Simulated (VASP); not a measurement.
# TcS2 (Fm-3m) in VASP: a series of runs

Runs on TcS2. Level: PBE+U. Tasks: single point.

Program: VASP 6.6.1. These are calculated values, not measurements. Logs are shortened: lines on timing, memory, paths and dates and some standing lists are left out, and cuts for length are marked.

## (1) The cell of the first run

Symmetry: Fm-3m, No. 225, cubic system. The conventional cell has a = 5.980 Å, b = 5.980 Å, c = 5.980 Å, α = 90.00°, β = 90.00°, γ = 90.00°. Within 3.4 Å of Tc (site symmetry m-3m) lie 8 S at 2.59 Å. Within 3.4 Å of S (site symmetry -43m) lie 4 Tc at 2.59 Å and 6 S at 2.99 Å.

## (2) Single point, PBE+U, collinear spin

INCAR reads:

```
PREC = Accurate ; ENCUT = 500
EDIFF = 1E-6 ; ISMEAR = 0
SIGMA = 0.05 ; LREAL = False
LASPH = True ; NELM = 200
ALGO = Normal ; ISIF = 2
LWAVE = False ; LCHARG = True
ISPIN = 2 ; MAGMOM = 3 0 0
LORBIT = 11 ; LMAXMIX = 4
LDAU = True ; LDAUTYPE = 1
LDAUL = 2 -1 ; LDAUU = 8 0
LDAUJ = 0.9 0 ; LDAUPRINT = 1
GGA = PE ; LELF = True
LVHAR = True ; NBANDS = 24
GGA_COMPAT = False
```

KPOINTS reads:

```
Automatic mesh
0
Gamma
  6 6 6
```

POSCAR reads:

```
TcS2
1.0
    0.0000000000      2.9899595100      2.9899595100
    2.9899595100      0.0000000000      2.9899595100
    2.9899595100      2.9899595100      0.0000000000
Tc S
1 2
Direct
    0.0000000000      0.0000000000      0.0000000000
    0.2500000000      0.2500000000      0.2500000000
    0.7500000000      0.7500000000      0.7500000000
```

Potentials or basis: VASP PAW PBE potentials, release 64 (Tc_pv, S).

The run is started by

```sh
> cat potpaw_PBE.64/Tc_pv/POTCAR potpaw_PBE.64/S/POTCAR > POTCAR
> mpirun -np 1 vasp_std > vasp.out
```

OUTCAR:

```text
PREC = Accurate
   ENCUT = 500
   EDIFF = 1E-6
   ISMEAR = 0
   LREAL = False
   LASPH = True
   NELM = 200
   ISIF = 2
   ISPIN = 2
   LORBIT = 11
   GGA = PE

 ion  position               nearest neighbor table
   1  0.000  0.000  0.000-   3 2.59   3 2.59   3 2.59   2 2.59   2 2.59   2 2.59   3 2.59   2 2.59

   2  0.250  0.250  0.250-   1 2.59   1 2.59   1 2.59   1 2.59
   3  0.750  0.750  0.750-   1 2.59   1 2.59   1 2.59   1 2.59

  LATTYP: Found a face centered cubic cell.
 ALAT       =     5.9799190200

  Lattice vectors:

 A1 = (   0.0000000000,   2.9899595100,   2.9899595100)
 A2 = (   2.9899595100,   0.0000000000,   2.9899595100)
 A3 = (   2.9899595100,   2.9899595100,   0.0000000000)

Analysis of symmetry for initial positions (statically):
=====================================================================
 Subroutine PRICEL returns:
 Original cell was already a primitive cell.

 Routine SETGRP: Setting up the symmetry group for a
 face centered cubic supercell.

 Subroutine GETGRP returns: Found 48 space group operations
 (whereof 48 operations were pure point group operations)
 out of a pool of 48 trial point group operations.

The static configuration has the point symmetry O_h .

Analysis of symmetry for dynamics (positions and initial velocities):
=====================================================================
 Subroutine PRICEL returns:
 Original cell was already a primitive cell.

 Routine SETGRP: Setting up the symmetry group for a
 face centered cubic supercell.

 Subroutine GETGRP returns: Found 48 space group operations
 (whereof 48 operations were pure point group operations)
 out of a pool of 48 trial point group operations.

The dynamic configuration has the point symmetry O_h .

Analysis of structural, dynamic, and magnetic symmetry:
=====================================================================
 Subroutine PRICEL returns:
 Original cell was already a primitive cell.

 Routine SETGRP: Setting up the symmetry group for a
 face centered cubic supercell.

 Subroutine GETGRP returns: Found 48 space group operations
 (whereof 48 operations were pure point group operations)
 out of a pool of 48 trial point group operations.

The overall configuration has the point symmetry O_h .

 Subroutine INISYM returns: Found 48 space group operations
 (whereof 48 operations are pure point group operations),
 and found     1 'primitive' translations

----------------------------------------------------------------------------------------

                                     Primitive cell

  volume of cell :      53.4596

  direct lattice vectors                    reciprocal lattice vectors
     0.000000000  2.989959510  2.989959510    -0.167226345  0.167226345  0.167226345
     2.989959510  0.000000000  2.989959510     0.167226345 -0.167226345  0.167226345
     2.989959510  2.989959510  0.000000000     0.167226345  0.167226345 -0.167226345

  length of vectors
     4.228441290  4.228441290  4.228441290     0.289644526  0.289644526  0.289644526

  position of ions in fractional coordinates (direct lattice)
     0.000000000  0.000000000  0.000000000
     0.250000000  0.250000000  0.250000000
     0.750000000  0.750000000  0.750000000

  ion indices of the primitive-cell ions
   primitive index   ion index
                 1           1
                 2           2
                 3           3

----------------------------------------------------------------------------------------

 KPOINTS: Automatic mesh

Automatic generation of k-mesh.
 Grid dimensions read from file:
 generate k-points for:    6    6    6

 Generating k-lattice:

  Cartesian coordinates                     Fractional coordinates (reciprocal lattice)
    -0.027871057  0.027871057  0.027871057     0.166666667  0.000000000  0.000000000
     0.027871057 -0.027871057  0.027871057     0.000000000  0.166666667  0.000000000
     0.027871057  0.027871057 -0.027871057     0.000000000  0.000000000  0.166666667

  Length of vectors
     0.048274088  0.048274088  0.048274088

  Shift w.r.t. Gamma in fractional coordinates (k-lattice)
     0.000000000  0.000000000  0.000000000

 Subroutine IBZKPT returns following result:
 ===========================================

 Found     16 irreducible k-points:

 Following reciprocal coordinates:
            Coordinates               Weight
  0.000000  0.000000  0.000000      1.000000
  0.166667  0.000000  0.000000      8.000000
  0.333333  0.000000  0.000000      8.000000
  0.500000  0.000000  0.000000      4.000000
  0.166667  0.166667  0.000000      6.000000
  0.333333  0.166667  0.000000     24.000000
[... 8 lines left out ...]
 -0.333333  0.333333  0.166667     24.000000
 -0.333333  0.500000  0.166667     12.000000
   k-points           NKPTS =     16   k-points in BZ     NKDIM =     16   number of bands    NBANDS=     24
   number of dos      NEDOS =    301   number of ions     NIONS =      3
   total plane-waves  NPLWV =  32768
   dimension x,y,z NGX =    32 NGY =   32 NGZ =   32
   dimension x,y,z NGXF=    64 NGYF=   64 NGZF=   64
   ions per type =               1   2
   NGX,Y,Z   is equivalent  to a cutoff of  12.58, 12.58, 12.58 a.u.
   NGXF,Y,Z  is equivalent  to a cutoff of  25.16, 25.16, 25.16 a.u.
 SYSTEM =  unknown system
   PREC   = accura    normal or accurate (medium, high low for compatibility)
   ISTART =      0    job   : 0-new  1-cont  2-samecut
   ICHARG =      2    charge: 1-file 2-atom 10-const
   ISPIN  =      2    spin polarized calculation?
   LNONCOLLINEAR =      F non collinear calculations
   LSORBIT =      F    spin-orbit coupling
   LASPH  =      T    aspherical Exc in radial PAW
   ENCUT  =  500.0 eV  36.75 Ry    6.06 a.u.   7.71  7.71  7.71*2*pi/ulx,y,z
   NELM   =    200;   NELMIN=  2; NELMDL= -5     # of ELM steps
   EDIFF  = 0.1E-05   stopping-criterion for ELM
   LREAL  =      F    real-space projection
   EDIFFG = 0.1E-04   stopping-criterion for IOM
   NSW    =      0    number of steps for IOM
   IBRION =     -1    ionic relax: 0-MD 1-quasi-New 2-CG
   NFREE  =      0    steps in history (QN), initial steepest desc. (CG)
   ISIF   =      2    stress and relaxation
   ISYM   =      2    0-nonsym 1-usesym 2-fastsym
   POTIM  = 0.5000    time-step for ionic-motion
   TEBEG  =    0.0;   TEEND  =   0.0 temperature during run
   PSTRESS=    0.0 pullay stress
   NELECT =      25.0000    total number of electrons
   NUPDOWN=      -1.0000    fix difference up-down
   EMIN   =  10.00;   EMAX   =-10.00  energy-range for DOS
   EFERMI =   0.00;   METHOD = LEGACY
   ISMEAR =     0;   SIGMA  =   0.05  broadening in eV -4-tet -1-fermi 0-gaus
   EFERMI_NEDOS =   21; number of points for ismear=-14 and -15
   IALGO  =     38    algorithm
   IMIX   =      4    mixing-type and parameters
     AMIX     =   0.40;   BMIX     =  1.00
     AMIX_MAG =   1.60;   BMIX_MAG =  1.00
  volume/ion in A,a.u.               =      17.82       120.25
  Fermi-wavevector in a.u.,A,eV,Ry     =   1.270709  2.401292 21.969355  1.614702
  Thomas-Fermi vector in A             =   2.403682
   LORBIT       =     11    0 simple, 1 ext, 2 COOP (PROOUT), +10 PAW based schemes
 LDA+U is selected, type is set to LDAUTYPE =  1
   angular momentum for each species LDAUL =     2   -1
   U (eV)           for each species LDAUU =   8.0  0.0
   J (eV)           for each species LDAUJ =   0.9  0.0
   GGA     = PE    functional components
   LHFCALC =     F    Hartree Fock is set to
   AEXX    =    0.0000 exact exchange contribution
   IVDW    =     0    specifies the selected vdW correction
   LEPSILON=     F    determine dielectric tensor
   LRPA    =     F    only Hartree local field effects (RPA)
 spin polarized calculation
 Gauss-broadening in eV      SIGMA  =   0.05
  energy-cutoff  :      500.00
  volume of cell :       53.46
 maximum number of plane-waves:      1380
   NGX = 15   NGY = 15   NGZ = 15

atom =   1  type =  1  l = 2

 onsite density matrix

spin component  1

  0.8342 -0.0000 -0.0000  0.0000 -0.0000
 -0.0000  0.8342 -0.0000 -0.0000  0.0000
 -0.0000 -0.0000  0.9173 -0.0000  0.0000
  0.0000 -0.0000 -0.0000  0.8342  0.0000
 -0.0000  0.0000  0.0000  0.0000  0.9173

spin component  2

  0.1872  0.0000 -0.0000 -0.0000  0.0000
  0.0000  0.1872 -0.0000 -0.0000  0.0000
 -0.0000 -0.0000  0.0249 -0.0000 -0.0000
 -0.0000 -0.0000 -0.0000  0.1872  0.0000
  0.0000  0.0000 -0.0000  0.0000  0.0249

 occupancies and eigenvectors

  o =  0.0249  v =  0.0000  0.0000  0.0000  0.0000  0.0000  0.0000 -0.0000  0.0518 -0.0000  0.9987      0.0000  0.0000  0.0000  0.0000  0.0000  0.0000  0.0000  0.0000  0.0000  0.0000
  o =  0.0249  v =  0.0000  0.0000  0.0000  0.0000  0.0000  0.0000  0.0000  0.9987 -0.0000 -0.0518      0.0000  0.0000  0.0000  0.0000  0.0000  0.0000  0.0000  0.0000  0.0000  0.0000
  o =  0.1872  v =  0.0000  0.0000  0.0000  0.0000  0.0000  0.0000 -0.0255 -0.0000  0.9997  0.0000      0.0000  0.0000  0.0000  0.0000  0.0000  0.0000  0.0000  0.0000  0.0000  0.0000
  o =  0.1872  v =  0.0000  0.0000  0.0000  0.0000  0.0000  1.0000  0.0000  0.0000  0.0000  0.0000      0.0000  0.0000  0.0000  0.0000  0.0000  0.0000  0.0000  0.0000  0.0000  0.0000
  o =  0.1872  v =  0.0000  0.0000  0.0000  0.0000  0.0000  0.0000  0.9997  0.0000  0.0255  0.0000      0.0000  0.0000  0.0000  0.0000  0.0000  0.0000  0.0000  0.0000  0.0000  0.0000
  o =  0.8342  v =  0.0000 -0.1568 -0.0000 -0.9876  0.0000  0.0000  0.0000  0.0000  0.0000  0.0000      0.0000  0.0000  0.0000  0.0000  0.0000  0.0000  0.0000  0.0000  0.0000  0.0000
  o =  0.8342  v =  1.0000  0.0000  0.0000  0.0000  0.0000  0.0000  0.0000  0.0000  0.0000  0.0000      0.0000  0.0000  0.0000  0.0000  0.0000  0.0000  0.0000  0.0000  0.0000  0.0000
  o =  0.8342  v =  0.0000 -0.9876 -0.0000  0.1568  0.0000  0.0000  0.0000  0.0000  0.0000  0.0000      0.0000  0.0000  0.0000  0.0000  0.0000  0.0000  0.0000  0.0000  0.0000  0.0000
  o =  0.9173  v =  0.0000  0.0000 -0.5676  0.0000  0.8233  0.0000  0.0000  0.0000  0.0000  0.0000      0.0000  0.0000  0.0000  0.0000  0.0000  0.0000  0.0000  0.0000  0.0000  0.0000
  o =  0.9173  v =  0.0000  0.0000 -0.8233 -0.0000 -0.5676  0.0000  0.0000  0.0000  0.0000  0.0000      0.0000  0.0000  0.0000  0.0000  0.0000  0.0000  0.0000  0.0000  0.0000  0.0000

 number of electron      25.0000005 magnetization       3.0049085

 Free energy of the ion-electron system (eV)
  ---------------------------------------------------
  ext. energy  EPLUGINS =         0.00000000
  ---------------------------------------------------
  free energy    TOTEN  =       -12.41468266 eV

  energy without entropy =      -12.41021629  energy(sigma->0) =      -12.41244948

 E-fermi :   8.2940     XC(G=0): -10.8311

 val. band max:        8.2926307537   @ k =  -0.1667   0.1667   0.0000
 cond. band min:       8.3159846551   @ k =   0.5000   0.3333   0.0000
 fundamental gap:      0.0233539013
 Fermi energy:         8.2939971876

 spin component 1

 k-point     1 :       0.0000    0.0000    0.0000
  band No.  band energies     occupation
      1     -33.2320      1.00000
      2     -33.2320      1.00000
      3     -33.2320      1.00000
      4      -7.2311      1.00000
      5      -2.8577      1.00000
      6       0.3176      1.00000
[... 421 lines left out ...]
     23      20.4812      0.00000
     24      20.7213      0.00000
 Fermi energy:         8.2939971876

 spin component 2

 k-point     1 :       0.0000    0.0000    0.0000
  band No.  band energies     occupation
      1     -30.4924      1.00000
      2     -30.4924      1.00000
      3     -30.4924      1.00000
      4      -7.5099      1.00000
      5      -3.3875      1.00000
      6       2.4646      1.00000
[... 421 lines left out ...]
     23      21.2255      0.00000
     24      21.4397      0.00000

------------------------ aborting loop because EDIFF is reached ----------------------------------------

  FORCE on cell =-STRESS in cart. coord.  units (eV):
  Direction    XX          YY          ZZ          XY          YZ          ZX
  --------------------------------------------------------------------------------------
  -------------------------------------------------------------------------------------
  Total        5.0681991      5.0681991      5.0681991     -0.0000000     -0.0000000     -0.0000000
  in kB      151.8932007    151.8932007    151.8932007     -0.0000000     -0.0000000     -0.0000000
  external PRESSURE =     151.8932007 kB  Pullay stress =       0.0000000 kB

 VOLUME and BASIS-vectors are now :
 -----------------------------------------------------------------------------
  energy-cutoff  :      500.00
  volume of cell :       53.46
      direct lattice vectors                 reciprocal lattice vectors
     0.000000000  2.989959510  2.989959510    -0.167226345  0.167226345  0.167226345
     2.989959510  0.000000000  2.989959510     0.167226345 -0.167226345  0.167226345
     2.989959510  2.989959510  0.000000000     0.167226345  0.167226345 -0.167226345

 POSITION                                       TOTAL-FORCE (eV/Angst)
 -----------------------------------------------------------------------------------
      0.00000      0.00000      0.00000         0.000000     -0.000000      0.000000
      1.49498      1.49498      1.49498        -0.000000     -0.000000     -0.000000
      4.48494      4.48494      4.48494         0.000000      0.000000      0.000000
 -----------------------------------------------------------------------------------
    total drift:                                0.000000     -0.000000      0.000000

  FREE ENERGIE OF THE ION-ELECTRON SYSTEM (eV)
  ---------------------------------------------------
  free  energy   TOTEN  =       -12.4146826594 eV

  energy  without entropy=      -12.4102162940  energy(sigma->0) =      -12.41244948

 total charge

# of ion       s       p       d       tot
------------------------------------------
    1        0.306   6.360   4.907  11.573
    2        1.390   2.318   0.000   3.708
    3        1.390   2.318   0.000   3.708
--------------------------------------------------
tot          3.086  10.995   4.907  18.989

 magnetization (x)

# of ion       s       p       d       tot
------------------------------------------
    1        0.049   0.069   3.704   3.822
    2        0.014  -0.356   0.000  -0.342
    3        0.014  -0.356   0.000  -0.342
--------------------------------------------------
tot          0.077  -0.643   3.704   3.139
```

Run time: 1.7 min. Hardware: 1 thread of Intel Xeon 8259CL, shared host; peak memory 0.18 GiB.

What came out:

```
Free energy                                           : -12.4147 eV
Pressure                                              : 15.2 GPa
Band gap on the k mesh                                : zero (filled and empty bands overlap)
Net moment                                            : 3.00 μB per cell
Site moments                                          : Tc +3.82; S -0.34 μB
Valence electrons inside the program's atomic spheres : Tc 11.57; S 3.71
```

Eigenvalues of the final occupation matrices:
| site | spin | trace | eigenvalues |
| --- | --- | --- | --- |
| site 1 d | 1 | 4.34 | 0.83 0.83 0.83 0.92 0.92 |
| site 1 d | 2 | 0.61 | 0.02 0.02 0.19 0.19 0.19 |

Caveat: the cell stands under pressure.

(Continued in part 2 of 2.)

The gap in the log of VASP goes by the Fermi energy; the results here count the filled bands.